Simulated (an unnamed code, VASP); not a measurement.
# Mo4S (S/Mo(110)) in two plane-wave programs, part 2 of 3

Aim: how closely do two programs agree when they are given the same cell, functional and k mesh? Of the first pair: The structure shown is the start of the unnamed-code relaxation below; VASP solves that cell, so the two are compared at the walk's first step.

VASP 6.6.1 and the unnamed code.

So far: The starting structure; the unnamed code: relaxation, PBEsol.

### 3. VASP: single point, PBEsol, start cell, pair 1

Level of this step: PBEsol, no spin polarisation; plane waves and PAW (Mo_sv, S) (VASP).

The same cell, functional, mesh and smearing now go to VASP, with its own data sets.

Lines of VASP's logs that name or quote its potential files are left out.

INCAR reads:

```
SYSTEM = Mo4S
PREC = Accurate
ENCUT = 400
EDIFF = 1E-06
NELM = 120
ISMEAR = -1
SIGMA = 0.1
LREAL = .FALSE.
ALGO = Normal
GGA = PS
NBANDS = 38
LASPH = .TRUE.
LORBIT = 11
LWAVE = .FALSE.
LCHARG = .FALSE.
ISIF = 2
LDIPOL = .TRUE.
IDIPOL = 3
DIPOL = 0.5 0.5 0.501
LVHAR = .TRUE.
GGA_COMPAT = .FALSE.
NELMDL = -8
KPAR = 4
```

POSCAR reads:

```
Mo4S
1.0
    2.2273863607     -1.5750000000      0.0000000000
    2.2273863607      1.5750000000      0.0000000000
    0.0000000000      0.0000000000     26.7520369145
Mo S
4 1
Direct
    0.0000000000      0.0000000000      0.3364229808
    0.5000000000      0.5000000000      0.4196834071
    0.0000000000      0.0000000000      0.5021591830
    0.5000000000      0.5000000000      0.5807051272
    0.0000000000      0.0000000000      0.6635770224
```

KPOINTS reads:

```
Automatic mesh
0
Gamma
12 12 1
0 0 0
```

PAW data sets: Mo_sv and S (PBE family, release 64).

Run with:

```bash
mpirun -np 4 vasp_std
```

Numbers of over 12 decimals in the logs are rounded to 6 here.

The log of the run:

```text
[banner, memory and clock lines left out]
running    4 mpi-ranks, on    1 nodes
 distrk:  each k-point on    1 cores,    4 groups
 distr:  one band on    1 cores,    1 groups

 POSCAR found type information on POSCAR MoS
 POSCAR found :  2 types and       5 ions
|                                                                             |
|               ----> ADVICE to this user running VASP <----                  |
|                                                                             |
|     You enforced a specific xc type in the INCAR file but a different       |
|     [... a line on the potential file left out ...]
|     I HOPE YOU KNOW WHAT YOU ARE DOING!                                     |
|                                                                             |

 LDA part: xc-table for (Slater+PW92), standard interpolation
 POSCAR, INCAR and KPOINTS ok, starting setup
 FFT: planning ... GRIDC
 FFT: planning ... GRID_SOFT
 FFT: planning ... GRID
 WAVECAR not read
 entering main loop
       N       E                     dE             d eps       ncg     rms          rms(c)
DAV:   1     0.525176158697E+03    0.52518E+03   -0.35747E+04  4428   0.122E+03
DAV:   2    -0.324445930900E+02   -0.55762E+03   -0.54334E+03  3932   0.396E+02
DAV:   3    -0.523771281842E+02   -0.19933E+02   -0.19045E+02  4132   0.643E+01
DAV:   4    -0.531883706286E+02   -0.81124E+00   -0.78070E+00  4366   0.102E+01
DAV:   5    -0.532187461569E+02   -0.30376E-01   -0.29703E-01  4112   0.162E+00
DAV:   6    -0.532202913891E+02   -0.15452E-02   -0.15387E-02  4454   0.277E-01
DAV:   7    -0.532203471393E+02   -0.55750E-04   -0.55720E-04  3788   0.436E-02
DAV:   8    -0.532203505566E+02   -0.34173E-05   -0.34159E-05  3542   0.798E-03    0.312E+01
DAV:   9    -0.538856186204E+02   -0.66527E+00   -0.29698E+01  4390   0.316E+01    0.154E+01
DAV:  10    -0.173723757017E+03   -0.11984E+03   -0.10176E+03  4858   0.804E+01    0.494E+01
DAV:  11    -0.623526500371E+02    0.11137E+03   -0.59001E+02  4906   0.605E+01    0.315E+01
DAV:  12    -0.494578291244E+02    0.12895E+02   -0.10475E+02  4208   0.329E+01    0.969E+00
DAV:  13    -0.496838773330E+02   -0.22605E+00   -0.22463E+01  4282   0.167E+01    0.547E+00
DAV:  14    -0.496023771976E+02    0.81500E-01   -0.20764E+00  4278   0.655E+00    0.431E+00
[...]
DAV:  30    -0.495109200130E+02   -0.16215E-04   -0.21862E-06  2680   0.809E-03    0.115E-02
DAV:  31    -0.495109321989E+02   -0.12186E-04   -0.33605E-06  2952   0.106E-02    0.423E-03
DAV:  32    -0.495109386366E+02   -0.64378E-05   -0.91940E-07  2272   0.533E-03    0.355E-03
DAV:  33    -0.495109405750E+02   -0.19383E-05   -0.37066E-07  2168   0.252E-03    0.293E-03
DAV:  34    -0.495109423419E+02   -0.17670E-05   -0.92902E-08  2050   0.189E-03    0.190E-03
DAV:  35    -0.495109446021E+02   -0.22601E-05   -0.18631E-07  2082   0.207E-03    0.113E-03
DAV:  36    -0.495109456731E+02   -0.10710E-05   -0.80523E-08  1980   0.106E-03    0.788E-04
DAV:  37    -0.495109459049E+02   -0.23185E-06   -0.19048E-08  1892   0.551E-04
   1 F= -.49510946E+02 E0= -.49440593E+02  d E =-.140705E+00
```

Parts of OUTCAR (step 3):

```text
ion  position               nearest neighbor table
   1  0.000  0.000  0.336-   2 2.73   2 2.73   2 3.15   2 3.15
   2  0.500  0.500  0.420-   3 2.71   3 2.71   1 2.73   1 2.73   3 3.14   3 3.14   1 3.15   1 3.15

  LATTYP: Found a base centered orthorhombic cell.
 ALAT       =     3.1500000000
 B/A-ratio  =     1.4142135623
 C/A-ratio  =     8.4927101316

 Subroutine GETGRP returns: Found  4 space group operations
 (whereof  4 operations were pure point group operations)

The static configuration has the point symmetry C_2v.

 Found     43 irreducible k-points:

   k-points           NKPTS =     43   k-points in BZ     NKDIM =     43   number of bands    NBANDS=     38

   dimension x,y,z NGX =    18 NGY =   18 NGZ =  180
   dimension x,y,z NGXF=    36 NGYF=   36 NGZF=  360

   ENCUT  =  400.0 eV  29.40 Ry    5.42 a.u.   4.45  4.45 43.63*2*pi/ulx,y,z

   NELECT =      62.0000    total number of electrons

 k-points in reciprocal lattice and weights: Automatic mesh
   0.00000000  0.00000000  0.00000000       0.007
   0.08333333 -0.00000000  0.00000000       0.028
   0.16666667 -0.00000000  0.00000000       0.028
   0.25000000 -0.00000000  0.00000000       0.028
   0.33333333 -0.00000000  0.00000000       0.028
   0.41666667 -0.00000000  0.00000000       0.028
   0.50000000 -0.00000000  0.00000000       0.014
   0.08333333  0.08333333  0.00000000       0.014
   0.16666667  0.08333333  0.00000000       0.028
[...]
-0.41666667  0.41666667  0.00000000       0.014
   0.50000000  0.50000000  0.00000000       0.007

 dipolmoment           0.000000      0.000000      0.006929 electrons x Angstroem

 average (electrostatic) potential at core
       1 -79.3410       2 -79.5315       3 -79.4448       4 -79.6937       5 -90.4481

 E-fermi :   2.0559

 k-point     1 :       0.0000    0.0000    0.0000
  band No.  band energies     occupation
    ...
     27       0.6370      2.00000
     28       0.6810      2.00000
     29       0.7435      2.00000
     30       1.5193      1.99069
     31       2.0066      1.24147
     32       2.8394      0.00079
     33       3.0070      0.00015
     34       3.3467      0.00000
     35       3.4321      0.00000
     36       3.5255      0.00000
    ...

 k-point     2 :       0.0833   -0.0000    0.0000
  band No.  band energies     occupation
    ...
     27       0.4381      2.00000
     28       0.5845      2.00000
     29       0.9419      1.99997
     30       1.1649      1.99973
     31       2.0737      0.91101
     32       2.3963      0.06430
     33       2.8733      0.00056
     34       3.0806      0.00007
     35       3.2579      0.00001
     36       3.4431      0.00000
    ...

 k-point     3 :       0.1667   -0.0000    0.0000
  band No.  band energies     occupation
    ...
     28       0.3166      2.00000
     29       0.5424      2.00000
     30       1.2288      1.99949
     31       1.6398      1.96927
     32       2.0728      0.91540
     33       2.7012      0.00315
     34       2.9045      0.00041
     35       3.0497      0.00010
     36       3.2145      0.00002
     37       3.3955      0.00000
    ...

  Total       -3.3808249     -4.2305098     -4.5378760      0.0000000      0.0000000      0.0000000
  in kB      -28.8582699    -36.1110674    -38.7347042      0.0000000      0.0000000      0.0000000
  external PRESSURE =     -34.5680138 kB  Pullay stress =       0.0000000 kB

  energy-cutoff  :      400.00
  volume of cell :      187.70
      direct lattice vectors                 reciprocal lattice vectors
     2.227386361 -1.575000000  0.000000000     0.224478343 -0.317460317  0.000000000
     2.227386361  1.575000000  0.000000000     0.224478343  0.317460317  0.000000000
     0.000000000  0.000000000 26.752036914     0.000000000  0.000000000  0.037380331

 POSITION                                       TOTAL-FORCE (eV/Angst)
 -----------------------------------------------------------------------------------
      0.00000      0.00000      9.00000         0.000000      0.000000      0.850274
      2.22739      0.00000     11.22739        -0.000000      0.000000     -0.847023
      0.00000      0.00000     13.43378        -0.000000      0.000000     -0.455706
      2.22739      0.00000     15.53504        -0.000000      0.000000      1.898388
      0.00000      0.00000     17.75204        -0.000000      0.000000     -1.445933
 -----------------------------------------------------------------------------------
    total drift:                                0.000000      0.000000     -0.000014

  FREE ENERGIE OF THE ION-ELECTRON SYSTEM (eV)
  ---------------------------------------------------
  free  energy   TOTEN  =       -49.5109459049 eV

  energy  without entropy=      -49.3702406491  energy(sigma->0) =      -49.44059328

 vacuum level on the upper side and lower side of the slab         6.989         6.810

 total charge
# of ion       s       p       d       tot
------------------------------------------
    1        2.376   6.128   3.882  12.386
    2        2.383   6.206   3.914  12.503
    3        2.391   6.216   3.982  12.589
    4        2.352   6.172   3.956  12.480
    5        1.406   2.113   0.000   3.518
--------------------------------------------------
tot         10.908  26.834  15.734  53.476

[... 3 further parts left out ...]
```

This run has no spin polarisation, so a moment on Mo, if there is one, isn't seen.

### 4. Comparison

Known differences besides the potentials themselves: the cutoff is 420 eV in the unnamed code and 400 eV in VASP; the unnamed code makes its cores anew for this functional, VASP keeps those of its PBE data sets. Total energies have different zeros and are not compared.

Forces (eV/Å; atoms numbered as in POSCAR):

| atom | unnamed code x, y, z | VASP x, y, z |
| --- | --- | --- |
| Mo1 | 0.000, 0.000, 0.872 | 0.000, 0.000, 0.850 |
| Mo2 | 0.000, 0.000, -0.843 | 0.000, 0.000, -0.847 |
| Mo3 | 0.000, 0.000, -0.448 | 0.000, 0.000, -0.456 |
| Mo4 | 0.000, 0.000, 1.874 | 0.000, 0.000, 1.898 |
| S5 | 0.000, 0.000, -1.455 | 0.000, 0.000, -1.446 |

The forces differ by 9.1 meV/Å r.m.s., which is 1.3 % of the r.m.s. force of 0.700 eV/Å (both taken over all components). Where the cell holds vacuum, a pressure given here is an average over it and none of the material.

### 5. The unnamed code: relaxation, PBEsol

This run makes the geometry at which the two programs are then compared.

The structure compared here is the end of the unnamed-code relaxation.

This is the run of step 2 again, met here at its other cell.

### 6. VASP: single point, PBEsol, relaxed atoms in a fixed cell, pair 2

The same cell, functional, mesh and smearing now go to VASP, with its own data sets.

INCAR: that of step 3 with these lines changed.

```diff
@@ -18,3 +18,3 @@
 IDIPOL = 3
-DIPOL = 0.5 0.5 0.501
+DIPOL = 0.5 0.5 0.5
 LVHAR = .TRUE.
```

POSCAR reads:

```
Mo4S
1.0
    2.2273863607     -1.5750000000      0.0000000000
    2.2273863607      1.5750000000      0.0000000000
    0.0000000000      0.0000000000     26.7520369145
Mo S
4 1
Direct
    0.0000000000      0.0000000000      0.3364229808
    0.5000000000      0.5000000000      0.4196834206
    0.0000000000      0.0000000000      0.5012806884
    0.5000000000      0.5000000000      0.5850382207
    0.0000000000      0.0000000000      0.6527570838
```

KPOINTS is that of step 3.

Run with:

```bash
mpirun -np 4 vasp_std
```

The log of the run:

```text
[banner, memory and clock lines left out]
running    4 mpi-ranks, on    1 nodes
[...]
[... a notice as in an earlier step ...]

 LDA part: xc-table for (Slater+PW92), standard interpolation
 POSCAR, INCAR and KPOINTS ok, starting setup
[...]
entering main loop
       N       E                     dE             d eps       ncg     rms          rms(c)
DAV:   1     0.528019474775E+03    0.52802E+03   -0.35803E+04  4412   0.122E+03
DAV:   2    -0.329038916249E+02   -0.56092E+03   -0.54662E+03  3936   0.397E+02
DAV:   3    -0.528387545738E+02   -0.19935E+02   -0.19062E+02  4068   0.645E+01
DAV:   4    -0.536262166487E+02   -0.78746E+00   -0.76529E+00  4352   0.103E+01
[...]
DAV:  32    -0.499447673268E+02   -0.24703E-05   -0.20254E-07  2020   0.200E-03    0.262E-03
DAV:  33    -0.499447689027E+02   -0.15759E-05   -0.17241E-07  1992   0.161E-03    0.714E-04
DAV:  34    -0.499447698196E+02   -0.91694E-06   -0.42790E-08  1832   0.754E-04
   1 F= -.49944770E+02 E0= -.49881858E+02  d E =-.125823E+00
```

From OUTCAR (step 6):

```text
  Total       -1.1062303     -1.8461226     -2.3297754      0.0000000      0.0000000      0.0000000
  in kB       -9.4426340    -15.7582564    -19.8866517      0.0000000      0.0000000      0.0000000
  external PRESSURE =     -15.0291807 kB  Pullay stress =       0.0000000 kB

 POSITION                                       TOTAL-FORCE (eV/Angst)
 -----------------------------------------------------------------------------------
      0.00000      0.00000      9.00000         0.000000      0.000000      0.914629
      2.22739      0.00000     11.22739         0.000000      0.000000     -0.929255
      0.00000      0.00000     13.41028         0.000000      0.000000     -0.002662
      2.22739      0.00000     15.65096         0.000000      0.000000      0.004930
      0.00000      0.00000     17.46258        -0.000000      0.000000      0.012357
 -----------------------------------------------------------------------------------
    total drift:                                0.000000      0.000000      0.000285

  FREE ENERGIE OF THE ION-ELECTRON SYSTEM (eV)
  ---------------------------------------------------
  free  energy   TOTEN  =       -49.9447698196 eV

  energy  without entropy=      -49.8189465660  energy(sigma->0) =      -49.88185819

[... 2 parts as in an earlier step ...]

[... 1 further part left out ...]
[key lines of the parts left out:]
E-fermi :   2.2179
```

### 7. Side by side

Both answers:

| quantity | unnamed code | VASP | difference |
| --- | --- | --- | --- |
| work function, lower of the two faces (eV) | 4.51 | 4.48 | +0.02 |
| work function, higher of the two faces (eV) | 4.76 | 4.76 | 0.00 |

Forces (eV/Å; atoms numbered as in POSCAR):

| atom | unnamed code x, y, z | VASP x, y, z |
| --- | --- | --- |
| Mo1 | 0.000, 0.000, 0.937 | 0.000, 0.000, 0.915 |
| Mo2 | 0.000, 0.000, -0.924 | 0.000, 0.000, -0.929 |
| Mo3 | 0.000, 0.000, -0.008 | 0.000, 0.000, -0.003 |
| Mo4 | 0.000, 0.000, -0.004 | 0.000, 0.000, 0.005 |
| S5 | 0.000, 0.000, -0.001 | 0.000, 0.000, 0.012 |

The forces differ by 7.3 meV/Å r.m.s., which is 2.2 % of the r.m.s. force of 0.337 eV/Å (both taken over all components). Where the cell holds vacuum, a pressure given here is an average over it and none of the material.

(Part 2 of 3 ends here.)

[Lines on the potential files, build, host, timing and source positions are cut from VASP's logs without a mark.]

[Logs are printed without paths, hosts, clocks, repeated set-up lines and the standing remarks that a program may print on its own settings, such as how far it seeks lower states.]

[Hosts, paths, dates, database ids (printed as entryN), source tags and the programs' standing remarks are cut or masked in the printed files.]

[VASP runs that did not converge can be left out without a line of their own.]
